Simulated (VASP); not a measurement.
**Driving VASP from ASE on InF3**

Do ASE scripts that read InF3 from different structure formats give one answer, and do several routes find one equilibrium volume? All runs use LDA. Left out of this account: at least 1 further run (fields: a reference on another mesh). The start is a cell from a database of measured crystal structures.

Main program and level: VASP 6.6.1; LDA; plane waves and PAW (In_d, F).

### 1. The starting structure

Symmetry: R-3c, No. 167, trigonal system. Conventional cell: a = 5.410 Å, b = 5.410 Å, c = 14.378 Å, α = 90.00°, β = 90.00°, γ = 120.00°. Nearest to In lie 6 F at 2.05 Å. Nearest to F lie 2 In at 2.05 Å. Farther neighbours and most contacts between anions are not listed.

As a file:

```xyz
8
Lattice="2.7052 1.5618 4.7925 -2.7052 1.5618 4.7925 0.0000 -3.1236 4.7925" Properties=species:S:1:pos:R:3 pbc="T T T"
In    0.0000    0.0000    0.0000
In    0.0000    0.0000    7.1888
F     0.5865    1.5618    8.3869
F    -1.6458   -0.2730    8.3869
F     1.0593   -1.2888    8.3869
F    -0.5865   -1.5618    5.9906
F     1.6458    0.2730    5.9906
F    -1.0593    1.2888    5.9906
```

### 2. Self-consistent run (LDA, through ASE)

A single point through ASE, with the structure read from a POSCAR.

run.py

```python
import numpy as np
from ase.calculators.vasp import Vasp
from ase.io import read
from ase.dft.bandgap import bandgap

atoms = read('structure.vasp')

calc = Vasp(
    xc='lda',
    pp='LDA',
    prec='Accurate',
    encut=520,
    ediff=1e-06,
    nelm=100,
    ismear=-1,
    sigma=0.05,
    lreal=False,
    algo='Normal',
    nbands=42,
    lorbit=11,
    lwave=False,
    lcharg=False,
    kpar=8,
    isif=2,
    pp_version='64',
    setups={'In': '_d', 'F': ''},
    kpts=(6, 6, 6),
    gamma=True,
    txt='vasp.out',
)
atoms.calc = calc

print("energy (eV):", round(atoms.get_potential_energy(), 6))
print("Fermi level (eV):", round(calc.get_fermi_level(), 4))
print("forces (eV/A):")
print(np.round(atoms.get_forces(), 4))
print("stress (GPa, Voigt, tension positive):", np.round(atoms.get_stress() * 160.21766, 3))
gap, p1, p2 = bandgap(calc, direct=False)
print("gap on the mesh (eV):", round(gap, 4))
```

structure.vasp

```
InF3
1.0
    2.7051500000      1.5618190807      4.7925000000
   -2.7051500000      1.5618190807      4.7925000000
    0.0000000000     -3.1236381614      4.7925000000
In F
2 6
Direct
    0.0000000000      0.0000000000      0.0000000000
    0.5000000000      0.5000000000      0.5000000000
    0.8584000000      0.6416000000      0.2500000000
    0.2500000000      0.8584000000      0.6416000000
    0.6416000000      0.2500000000      0.8584000000
    0.1416000000      0.3584000000      0.7500000000
    0.7500000000      0.1416000000      0.3584000000
    0.3584000000      0.7500000000      0.1416000000
```

Potentials, in the order of the species: In_d and F (LDA family, release 64).

On the command line:

```sh
$ export ASE_VASP_COMMAND="mpirun -np 8 vasp_std"
$ python run.py
```

Log:

```text
energy (eV): -40.275845
Fermi level (eV): -0.5862
forces (eV/A):
[[ 0.      0.      0.    ]
 [ 0.      0.      0.    ]
 [ 0.0961  0.     -0.    ]
 [-0.048   0.0832  0.    ]
 [-0.048  -0.0832  0.    ]
 [-0.0961  0.     -0.    ]
 [ 0.048  -0.0832  0.    ]
 [ 0.048   0.0832  0.    ]]
stress (GPa, Voigt, tension positive): [-0.269 -0.269  0.068 -0.    -0.    -0.   ]
gap on the mesh (eV): 4.2424
```

Elapsed: 18 s, on 8 MPI ranks of Intel Xeon 6975P-C (Granite Rapids), shared host; peak memory 2.6 GiB.

The logs omit lines about the potential files and the build; timing stands in the text.

The INCAR that ASE wrote:

```
ENCUT = 520.000000
SIGMA = 0.050000
EDIFF = 1.00e-06
ALGO = Normal
PREC = Accurate
ISIF = 2
ISMEAR = -1
KPAR = 8
LORBIT = 11
NBANDS = 42
NELM = 100
LCHARG = .FALSE.
LWAVE = .FALSE.
LREAL = .FALSE.
```

ASE turned this into the KPOINTS:

```
KPOINTS created by Atomic Simulation Environment
0
Gamma
6 6 6
0 0 0
```

VASP's own log, vasp.out:

```text
[banner, memory and clock lines left out]
running    8 mpi-ranks, on    1 nodes
 distrk:  each k-point on    1 cores,    8 groups
 distr:  one band on    1 cores,    1 groups

 POSCAR found type information on POSCAR InF
 POSCAR found :  2 types and       8 ions
|                                                                             |
|           W    W    AA    RRRRR   N    N  II  N    N   GGGG   !!!           |
|           W    W   A  A   R    R  NN   N  II  NN   N  G    G  !!!           |
|           W    W  A    A  R    R  N N  N  II  N N  N  G       !!!           |
|           W WW W  AAAAAA  RRRRR   N  N N  II  N  N N  G  GGG   !            |
|           WW  WW  A    A  R   R   N   NN  II  N   NN  G    G                |
|           W    W  A    A  R    R  N    N  II  N    N   GGGG   !!!           |
|                                                                             |
|     For optimal performance we recommend to set                             |
|       NCORE = 2 up to number-of-cores-per-socket                            |
|     NCORE specifies how many cores store one orbital (NPAR=cpu/NCORE).      |
|     This setting can greatly improve the performance of VASP for DFT.       |
|     The default, NCORE=1 might be grossly inefficient on modern             |
|     multi-core architectures or massively parallel machines. Do your        |
|     Unfortunately you need to use the default for GW and RPA                |
|     calculations (for HF NCORE is supported but not extensively tested      |
|     yet).                                                                   |
|                                                                             |

 LDA part: xc-table for (Slater(with rela. corr.)+CA(PZ))
 , standard interpolation
 POSCAR, INCAR and KPOINTS ok, starting setup
 FFT: planning ... GRIDC
 FFT: planning ... GRID_SOFT
 FFT: planning ... GRID
 WAVECAR not read
 entering main loop
       N       E                     dE             d eps       ncg     rms          rms(c)
DAV:   1     0.959353404060E+03    0.95935E+03   -0.33898E+04  2752   0.200E+03
DAV:   2     0.971071445696E+02   -0.86225E+03   -0.81918E+03  3146   0.563E+02
DAV:   3    -0.369579858329E+02   -0.13407E+03   -0.13249E+03  2810   0.232E+02
DAV:   4    -0.443482246796E+02   -0.73902E+01   -0.73199E+01  3438   0.601E+01
DAV:   5    -0.446363479535E+02   -0.28812E+00   -0.28778E+00  3496   0.116E+01    0.169E+01
DAV:   6    -0.404531038986E+02    0.41832E+01   -0.14805E+01  4236   0.476E+01    0.119E+01
DAV:   7    -0.403635673178E+02    0.89537E-01   -0.97909E-01  2972   0.617E+00    0.357E+00
DAV:   8    -0.402934359440E+02    0.70131E-01   -0.76846E-02  3922   0.242E+00    0.129E+00
DAV:   9    -0.402753612866E+02    0.18075E-01   -0.20455E-02  4134   0.213E+00    0.116E-01
DAV:  10    -0.402758393505E+02   -0.47806E-03   -0.51318E-03  3312   0.509E-01    0.190E-01
DAV:  11    -0.402758437941E+02   -0.44436E-05   -0.14189E-04  4354   0.108E-01    0.971E-02
DAV:  12    -0.402758456268E+02   -0.18327E-05   -0.10183E-05  4190   0.253E-02    0.465E-02
DAV:  13    -0.402758450632E+02    0.56364E-06   -0.18316E-06  2172   0.149E-02
   1 F= -.40275845E+02 E0= -.40275845E+02  d E =-.387977E-10
```

Parts of OUTCAR (step 2):

```text
ion  position               nearest neighbor table
   1  0.000  0.000  0.000-   5 2.05   8 2.05   7 2.05   4 2.05   3 2.05   6 2.05   2 3.94   2 3.94
                             2 3.94   2 3.94   2 3.94   2 3.94
   2  0.500  0.500  0.500-   4 2.05   7 2.05   5 2.05   8 2.05   3 2.05   6 2.05   1 3.94   1 3.94
                             1 3.94   1 3.94   1 3.94   1 3.94
   3  0.858  0.642  0.250-   1 2.05   2 2.05
   4  0.250  0.858  0.642-   2 2.05   1 2.05
   5  0.642  0.250  0.858-   1 2.05   2 2.05
   6  0.142  0.358  0.750-   1 2.05   2 2.05
   7  0.750  0.142  0.358-   2 2.05   1 2.05
   8  0.358  0.750  0.142-   1 2.05   2 2.05

  LATTYP: Found a trigonal (rhomboedric) cell.
 ALAT       =     5.7205918936
 COS(alpha) =     0.5527701667

 Subroutine GETGRP returns: Found 12 space group operations
 (whereof  6 operations were pure point group operations)

The static configuration has the point symmetry S_6 .
 The point group associated with its full space group is D_3d.

 Found     32 irreducible k-points:

   k-points           NKPTS =     32   k-points in BZ     NKDIM =     32   number of bands    NBANDS=     42

   dimension x,y,z NGX =    48 NGY =   48 NGZ =   48
   dimension x,y,z NGXF=    96 NGYF=   96 NGZF=   96

   ENCUT  =  520.0 eV  38.22 Ry    6.18 a.u.  10.64 10.64 10.64*2*pi/ulx,y,z

   NELECT =      68.0000    total number of electrons

 k-points in reciprocal lattice and weights: KPOINTS created by Atomic Simulation Env
   0.00000000  0.00000000  0.00000000       0.005
   0.16666667 -0.00000000  0.00000000       0.028
   0.33333333 -0.00000000  0.00000000       0.028
   0.50000000  0.00000000  0.00000000       0.014
   0.16666667  0.16666667  0.00000000       0.028
   0.33333333  0.16666667  0.00000000       0.056
   0.50000000  0.16666667  0.00000000       0.056
  -0.33333333  0.16666667 -0.00000000       0.056
  -0.16666667  0.16666667  0.00000000       0.028
[...]
-0.33333333  0.50000000  0.33333333       0.028
   0.50000000  0.50000000  0.50000000       0.005

 average (electrostatic) potential at core
       1 -98.0465       2 -98.0465       3 -77.4534       4 -77.4534       5 -77.4534
       6 -77.4534       7 -77.4534       8 -77.4534

 E-fermi :  -0.5862

 k-point     1 :       0.0000    0.0000    0.0000
  band No.  band energies     occupation
    ...
     30      -2.1402      2.00000
     31      -1.8321      2.00000
     32      -1.8321      2.00000
     33      -1.7919      2.00000
     34      -1.7919      2.00000
     35       2.4903      0.00000
     36       8.4601      0.00000
     37       9.0000      0.00000
     38       9.6743      0.00000
     39       9.6743      0.00000
    ...

 k-point     2 :       0.1667   -0.0000    0.0000
  band No.  band energies     occupation
    ...
     30      -2.1469      2.00000
     31      -1.9170      2.00000
     32      -1.9021      2.00000
     33      -1.8606      2.00000
     34      -1.8378      2.00000
     35       2.8919      0.00000
     36       7.7306      0.00000
     37       9.1959      0.00000
     38       9.2871      0.00000
     39       9.9635      0.00000
    ...

 k-point     3 :       0.3333   -0.0000    0.0000
  band No.  band energies     occupation
    ...
     30      -2.1713      2.00000
     31      -2.1014      2.00000
     32      -2.0560      2.00000
     33      -1.9288      2.00000
     34      -1.8851      2.00000
     35       3.8845      0.00000
     36       6.4858      0.00000
     37       9.0547      0.00000
     38       9.7187      0.00000
     39       9.9137      0.00000
    ...

  Total        0.2038931      0.2038931     -0.0515280     -0.0000000     -0.0000000      0.0000000
  in kB        2.6889185      2.6889185     -0.6795449     -0.0000000     -0.0000000      0.0000000
  external PRESSURE =       1.5660974 kB  Pullay stress =       0.0000000 kB

  energy-cutoff  :      520.00
  volume of cell :      121.49
      direct lattice vectors                 reciprocal lattice vectors
     2.705150000  1.561819081  4.792500000     0.184832634  0.106713171  0.069553121
    -2.705150000  1.561819081  4.792500000    -0.184832634  0.106713171  0.069553121
     0.000000000 -3.123638161  4.792500000     0.000000000 -0.213426342  0.069553121

 POSITION                                       TOTAL-FORCE (eV/Angst)
 -----------------------------------------------------------------------------------
      0.00000      0.00000      0.00000         0.000000      0.000000      0.000000
      0.00000      0.00000      7.18875         0.000000      0.000000      0.000000
      0.58648      1.56182      8.38687         0.096054      0.000000     -0.000000
     -1.64581     -0.27301      8.38687        -0.048027      0.083185      0.000000
      1.05934     -1.28881      8.38687        -0.048027     -0.083185      0.000000
     -0.58648     -1.56182      5.99063        -0.096054      0.000000     -0.000000
      1.64581      0.27301      5.99063         0.048027     -0.083185      0.000000
     -1.05934      1.28881      5.99063         0.048027      0.083185      0.000000
 -----------------------------------------------------------------------------------
    total drift:                               -0.000000     -0.000000     -0.000000

  FREE ENERGIE OF THE ION-ELECTRON SYSTEM (eV)
  ---------------------------------------------------
  free  energy   TOTEN  =       -40.2758450632 eV

  energy  without entropy=      -40.2758450632  energy(sigma->0) =      -40.27584506

 total charge
# of ion       s       p       d       tot
------------------------------------------
    1        0.563   0.637  10.132  11.332
    2        0.563   0.637  10.132  11.332
    3        1.727   4.350   0.000   6.077
    4        1.727   4.350   0.000   6.077
    5        1.727   4.350   0.000   6.077
    6        1.727   4.350   0.000   6.077
    7        1.727   4.350   0.000   6.077
    8        1.727   4.350   0.000   6.077
--------------------------------------------------
tot         11.489  27.374  20.264  59.127

[... 3 further parts left out ...]
```

The gap is read on the k-mesh alone, so it is an upper bound where the band edges lie off the mesh, and a coarse mesh can show a gap where there is none.

Numbers from this step:

* SCF cycles: 13
* electrons: 68
* bands: 42
* irreducible k-points: 32
* symmetry operations: 12
* free energy (TOTEN): -40.28 eV
* Fermi energy: -0.5862 eV
* pressure: 0.1566 GPa
* metallic, judged on the points sampled: no
* valence top at k: 0.5, 0.5, 0
* conduction bottom at k: 0, 0, 0
* least direct gap at k: 0, 0, 0
* gap on the k-mesh: 4.242 eV
* least direct gap on the k-mesh: 4.282 eV

Force by atom:

```tsv
atom	x (eV/Å)	y (eV/Å)	z (eV/Å)	size
In1	0.0000	0.0000	0.0000	0.0000
In2	0.0000	0.0000	0.0000	0.0000
F3	0.0961	0.0000	0.0000	0.0961
F4	-0.0480	0.0832	0.0000	0.0961
F5	-0.0480	-0.0832	0.0000	0.0961
F6	-0.0961	0.0000	0.0000	0.0961
F7	0.0480	-0.0832	0.0000	0.0961
F8	0.0480	0.0832	0.0000	0.0961
```

The pressure is 0.16 GPa and the largest force 0.096 eV/Å, so the cell is not at a minimum at these settings.

### 3. Total energy, forces and stress (LDA, through ASE)

The single point through ASE, with the structure read from a CIF in P1. The mesh changes to 5×5×5, so this is no clean test of the format.

Changes to run.py since step 2:

```diff
@@ -5,3 +5,3 @@
 
-atoms = read('structure.vasp')
+atoms = read('InF3.cif')
 
@@ -26,3 +26,3 @@
     setups={'In': '_d', 'F': ''},
-    kpts=(6, 6, 6),
+    kpts=(5, 5, 5),
     gamma=True,
```

InF3.cif

```cif
data_InF3
_cell_length_a 5.72059189
_cell_length_b 5.72059189
_cell_length_c 5.72059189
_cell_angle_alpha 56.44273367
_cell_angle_beta 56.44273367
_cell_angle_gamma 56.44273367
_space_group_name_H-M_alt 'P1'
_space_group_name_Hall 'P 1'
_space_group_IT_number 1
loop_
_space_group_symop_operation_xyz
'x,y,z'
loop_
_atom_site_label
_atom_site_type_symbol
_atom_site_symmetry_multiplicity
_atom_site_Wyckoff_symbol
_atom_site_fract_x
_atom_site_fract_y
_atom_site_fract_z
_atom_site_occupancy
In1 In 1 a 0.0000000000 0.0000000000 0.0000000000 1
In2 In 1 a 0.5000000000 0.5000000000 0.5000000000 1
F1 F 1 a 0.8584000000 0.6416000000 0.2500000000 1
F2 F 1 a 0.2500000000 0.8584000000 0.6416000000 1
F3 F 1 a 0.6416000000 0.2500000000 0.8584000000 1
F4 F 1 a 0.1416000000 0.3584000000 0.7500000000 1
F5 F 1 a 0.7500000000 0.1416000000 0.3584000000 1
F6 F 1 a 0.3584000000 0.7500000000 0.1416000000 1
```

Log:

```text
energy (eV): -40.275796
Fermi level (eV): -0.5866
forces (eV/A):
[[ 0.     -0.      0.    ]
 [ 0.     -0.      0.    ]
 [ 0.0453 -0.0845 -0.    ]
 [ 0.      0.0544 -0.079 ]
 [-0.0453  0.0301  0.079 ]
 [-0.0453  0.0845  0.    ]
 [ 0.     -0.0544  0.079 ]
 [ 0.0453 -0.0301 -0.079 ]]
stress (GPa, Voigt, tension positive): [-0.035 -0.203 -0.239  0.047  0.087  0.127]
gap on the mesh (eV): 4.2545
```

Wall time 14 s (8 MPI ranks); peak memory 2.3 GiB.

The INCAR that ASE wrote:

```
ENCUT = 520.000000
SIGMA = 0.050000
EDIFF = 1.00e-06
ALGO = Normal
PREC = Accurate
ISIF = 2
ISMEAR = -1
KPAR = 8
LORBIT = 11
NBANDS = 42
NELM = 100
LCHARG = .FALSE.
LWAVE = .FALSE.
LREAL = .FALSE.
```

The KPOINTS that ASE wrote:

```
KPOINTS created by Atomic Simulation Environment
0
Gamma
5 5 5
0 0 0
```

vasp.out:

```text
[banner, memory and clock lines left out]
running    8 mpi-ranks, on    1 nodes
 distrk:  each k-point on    1 cores,    8 groups
 distr:  one band on    1 cores,    1 groups

 POSCAR found type information on POSCAR InF
 POSCAR found :  2 types and       8 ions
 [... a notice as in an earlier step ...]

 LDA part: xc-table for (Slater(with rela. corr.)+CA(PZ))
 , standard interpolation
 POSCAR, INCAR and KPOINTS ok, starting setup
 FFT: planning ... GRIDC
 FFT: planning ... GRID_SOFT
 FFT: planning ... GRID
 WAVECAR not read
 entering main loop
       N       E                     dE             d eps       ncg     rms          rms(c)
DAV:   1     0.978248036450E+03    0.97825E+03   -0.33748E+04  1604   0.202E+03
DAV:   2     0.976381290935E+02   -0.88061E+03   -0.83989E+03  1876   0.563E+02
DAV:   3    -0.372257463267E+02   -0.13486E+03   -0.13315E+03  1704   0.232E+02
DAV:   4    -0.443513532662E+02   -0.71256E+01   -0.70625E+01  2038   0.594E+01
DAV:   5    -0.446381039619E+02   -0.28675E+00   -0.28641E+00  2120   0.115E+01    0.168E+01
DAV:   6    -0.404577525377E+02    0.41804E+01   -0.14833E+01  2502   0.476E+01    0.119E+01
DAV:   7    -0.403642261005E+02    0.93526E-01   -0.93760E-01  1744   0.613E+00    0.358E+00
DAV:   8    -0.402934186154E+02    0.70807E-01   -0.75529E-02  2370   0.242E+00    0.130E+00
DAV:   9    -0.402753136620E+02    0.18105E-01   -0.20417E-02  2456   0.210E+00    0.113E-01
DAV:  10    -0.402757932400E+02   -0.47958E-03   -0.50983E-03  1950   0.509E-01    0.188E-01
DAV:  11    -0.402757949738E+02   -0.17338E-05   -0.14097E-04  2552   0.108E-01    0.101E-01
DAV:  12    -0.402757968421E+02   -0.18683E-05   -0.10856E-05  2450   0.265E-02    0.483E-02
DAV:  13    -0.402757962763E+02    0.56578E-06   -0.21299E-06  1336   0.152E-02
   1 F= -.40275796E+02 E0= -.40275796E+02  d E =-.405761E-10
```

OUTCAR, selected parts (step 3):

```text
  LATTYP: Found a trigonal (rhomboedric) cell.
 ALAT       =     5.7205918900
 COS(alpha) =     0.5527701667

 Found     19 irreducible k-points:

   k-points           NKPTS =     19   k-points in BZ     NKDIM =     19   number of bands    NBANDS=     42

   NELECT =      68.0000    total number of electrons

 E-fermi :  -0.5866

 k-point     2 :       0.2000   -0.0000    0.0000
  band No.  band energies     occupation
    ...
     30      -2.1477      2.00000
     31      -1.9637      2.00000
     32      -1.9407      2.00000
     33      -1.8726      2.00000
     34      -1.8439      2.00000
     35       3.0547      0.00000
     36       7.4996      0.00000
     37       9.1353      0.00000
     38       9.3853      0.00000
     39       9.9915      0.00000
    ...

 k-point     3 :       0.4000   -0.0000    0.0000
  band No.  band energies     occupation
    ...
     30      -2.1818      2.00000
     31      -2.0822      2.00000
     32      -2.0445      2.00000
     33      -1.9575      2.00000
     34      -1.9152      2.00000
     35       4.3715      0.00000
     36       5.9525      0.00000
     37       9.1099      0.00000
     38       9.5592      0.00000
     39      10.1253      0.00000
    ...

  Total        0.0266301      0.1541095      0.1811869     -0.0960914     -0.0355398     -0.0662220
  in kB        0.3511951      2.0323786      2.3894725     -1.2672419     -0.4686941     -0.8733287
  external PRESSURE =       1.5910154 kB  Pullay stress =       0.0000000 kB

  energy-cutoff  :      520.00
  volume of cell :      121.49
      direct lattice vectors                 reciprocal lattice vectors
     5.720591890  0.000000000  0.000000000     0.174807086 -0.115953712 -0.079910321
     3.162172533  4.767162305  0.000000000     0.000000000  0.209768398 -0.079910321
     3.162172533  1.697060620  4.454864947     0.000000000  0.000000000  0.224473696

 POSITION                                       TOTAL-FORCE (eV/Angst)
 -----------------------------------------------------------------------------------
      0.00000      0.00000      0.00000         0.000000     -0.000000      0.000000
      6.02247      3.23211      2.22743         0.000000     -0.000000      0.000000
      7.72995      3.48288      1.11372         0.045348     -0.084497     -0.000000
      6.17341      5.18097      2.85824         0.000000      0.054417     -0.078962
      7.17528      2.64855      3.82406        -0.045348      0.030080      0.078962
      4.31499      2.98135      3.34115        -0.045348      0.084497      0.000000
      5.87153      1.28326      1.59662         0.000000     -0.054417      0.078962
      4.86965      3.81568      0.63081         0.045348     -0.030080     -0.078962
 -----------------------------------------------------------------------------------
    total drift:                               -0.000000     -0.000000      0.000000

  FREE ENERGIE OF THE ION-ELECTRON SYSTEM (eV)
  ---------------------------------------------------
  free  energy   TOTEN  =       -40.2757962763 eV

  energy  without entropy=      -40.2757962763  energy(sigma->0) =      -40.27579628

[... 7 parts as in an earlier step ...]

[... 5 further parts left out ...]
```

Numbers from this step:

- irreducible k-points: 19
- Fermi energy: -0.5866 eV
- pressure: 0.1591 GPa
- valence top at k: 0.4, 0.4, 0
- gap on the k-mesh: 4.255 eV

Force by atom:

```tsv
atom	x (eV/Å)	y (eV/Å)	z (eV/Å)	size
In1	0.0000	0.0000	0.0000	0.0000
In2	0.0000	0.0000	0.0000	0.0000
F3	0.0453	-0.0845	0.0000	0.0959
F4	0.0000	0.0544	-0.0790	0.0959
F5	-0.0453	0.0301	0.0790	0.0959
F6	-0.0453	0.0845	0.0000	0.0959
F7	0.0000	-0.0544	0.0790	0.0959
F8	0.0453	-0.0301	-0.0790	0.0959
```

The energy lies +0.01 meV an atom from the first script, on another mesh.

[end of part 1 of 3]

[Lines on the potential files, build, host, timing and source positions are cut from VASP's logs without a mark.]

[Logs are printed without paths, hosts, clocks, repeated set-up lines and the standing remarks that a program may print on its own settings, such as how far it seeks lower states.]

[Hosts, paths, dates, database ids (printed as entryN), source tags and the programs' standing remarks are cut or masked in the printed files.]

[A measured line is paired with the nearest computed mode of its activity, which favours agreement.]

[In band tables of VASP the shares of atoms and orbitals are scaled to a sum of 1 inside the atoms' spheres.]
